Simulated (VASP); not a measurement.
OSZICAR of a VASP run on CsPbCl3 (cubic perovskite):

File OSZICAR:
```
       N       E                     dE             d eps       ncg     rms          rms(c)
DAV:   1     0.413907806376E+03    0.41391E+03   -0.19487E+04   520   0.154E+03
DAV:   2     0.293477402060E+02   -0.38456E+03   -0.37693E+03   664   0.346E+02
DAV:   3    -0.169789568383E+02   -0.46327E+02   -0.45925E+02   624   0.131E+02
DAV:   4    -0.190078852361E+02   -0.20289E+01   -0.20240E+01   720   0.351E+01
DAV:   5    -0.190667579987E+02   -0.58873E-01   -0.58831E-01   674   0.478E+00    0.532E+00
DAV:   6    -0.183846670152E+02    0.68209E+00   -0.14889E+00   704   0.133E+01    0.338E+00
DAV:   7    -0.183496176601E+02    0.35049E-01   -0.54684E-01   772   0.474E+00    0.159E+00
DAV:   8    -0.183580975009E+02   -0.84798E-02   -0.71484E-02   764   0.229E+00    0.266E-01
DAV:   9    -0.183577361496E+02    0.36135E-03   -0.14738E-02   754   0.997E-01    0.123E-01
DAV:  10    -0.183582176982E+02   -0.48155E-03   -0.15395E-03   652   0.276E-01    0.373E-02
DAV:  11    -0.183582816978E+02   -0.64000E-04   -0.14693E-04   686   0.906E-02    0.122E-02
DAV:  12    -0.183582862114E+02   -0.45136E-05   -0.27411E-05   676   0.653E-02    0.598E-03
DAV:  13    -0.183582859681E+02    0.24332E-06   -0.21200E-06   548   0.131E-02
   1 F= -.18358286E+02 E0= -.18358286E+02  d E =-.183583E+02
       N       E                     dE             d eps       ncg     rms          rms(c)
DAV:   1    -0.183694303528E+02   -0.11144E-01   -0.28244E-01   702   0.589E+00    0.577E-01
DAV:   2    -0.183603847852E+02    0.90456E-02   -0.20039E-02   690   0.143E+00    0.189E-01
DAV:   3    -0.183589747711E+02    0.14100E-02   -0.53353E-03   672   0.765E-01    0.896E-02
DAV:   4    -0.183589337003E+02    0.41071E-04   -0.18143E-04   794   0.116E-01    0.492E-02
DAV:   5    -0.183589193385E+02    0.14362E-04   -0.36586E-05   624   0.625E-02    0.127E-02
DAV:   6    -0.183589171067E+02    0.22318E-05   -0.41101E-06   554   0.166E-02    0.212E-03
DAV:   7    -0.183589171094E+02   -0.27362E-08   -0.47397E-07   346   0.669E-03
   2 F= -.18358917E+02 E0= -.18358917E+02  d E =-.631141E-03
```

Task: Which electronic solver shows in the log?

Result: It is blocked Davidson (ALGO = Normal, or the opening steps of other solvers). The INCAR had ALGO = Normal.

Task: Can the final energy be trusted as converged?

Result: Self-consistency was reached. It stopped with EDIFF = 1E-6, NELM = 100, NSW = 60 and EDIFFG = -0.02 after 2 ionic steps (PBEsol GGA, plane waves, VASP's PBE PAW potentials (set 64)).

The compound is CsPbCl3 in the cubic perovskite structure, the ideal cubic form; the compound distorts at low or room temperature. This run relaxes it. Symmetry was kept, so distortions that lower it aren't found. The start is an ideal cubic cell with a = 5.61 Å.
